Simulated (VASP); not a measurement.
Data:

```
VN
1.0
    0.00000     2.07792     2.07792
    2.07792     0.00000     2.07792
    2.07792     2.07792     0.00000
V N
1 1
Direct
  0.00000   0.00000   0.00000
  0.50000   0.50000   0.50000
```

Level of theory: PBEsol GGA, VASP's PBE PAW potentials (set 64) (plane waves; VASP). Numerical set-up: 520 eV cut-off, 15×15×15 Γ-centred mesh, first-order Methfessel-Paxton smearing of 0.10 eV, potentials V_sv N.

Give the stress tensor in GPa (positive for a compressed cell).

```
-17.65    0.00    0.00
  0.00  -17.65    0.00
  0.00    0.00  -17.65
```
The pressure is its mean diagonal, -17.65 GPa.

The compound is VN in the rock salt structure, which distorts at low temperature. This cell is one point of a volume scan, at 1.06 of the reference volume. The run is not spin-polarised, so no magnetic state was tried. VASP warned that the highest band is occupied, so more bands are needed.
